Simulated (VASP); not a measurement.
Entries from a set of simulations; values are calculated unless marked as measured.

**A slab model of blue phosphorene bilayer, AA**

The cell holds 4 atoms: 4 P. Cell: a = 3.218 Å, b = 3.218 Å, c = 23.680 Å, α = 90.0°, β = 90.0°, γ = 120.0°. Vacuum lies along c.

```yaml
method: LDA; plane waves and PAW (P) (and 1 further level or step)
program: VASP 6.6.1
settings_of_one_run: PAW datasets (P), PAW release LDA 64, 12×12×1 k-mesh, ENCUT 400 eV, ISMEAR -1, SIGMA 0.05 eV
notes: Values taken over the cell’s volume include its vacuum. Semilocal band edges put the ionisation potential too low and the gap too small.
ionisation_potential_of_the_clean_slab: 5.79 eV
polarisability_per_area_of_the_slab_or_monolayer: 0.606 Å
```

The ionisation potential is 5.79 eV at both faces. The atoms hardly moved within the symmetry of the start.

Wall times in the study that this comes from, which may hold more runs than are used here (VASP, LDA, P, 4 atoms, k-mesh 12×12×1), all on 2 MPI ranks of Intel Xeon 6975P-C (Granite Rapids), shared host:

| run | cutoff | runs | wall time |
| --- | --- | --- | --- |
| cell relaxation | 400 eV | 1 | 11 s |
| SCF and DOS | 340 eV | 1 | 8.2 s |
| SCF | 340 eV | 2 | 5.4 s each |

[Lines on the potential files, build, host, timing and source positions are cut from VASP's logs without a mark.]

[Logs are printed without paths, hosts, clocks, repeated set-up lines and the standing remarks that a program may print on its own settings, such as how far it seeks lower states.]

[Hosts, paths, dates, database ids (printed as entryN), source tags and the programs' standing remarks are cut or masked in the printed files.]

[Runs that stopped without an error message from VASP are left out.]

[In band tables of VASP the shares of atoms and orbitals are scaled to a sum of 1 inside the atoms' spheres.]
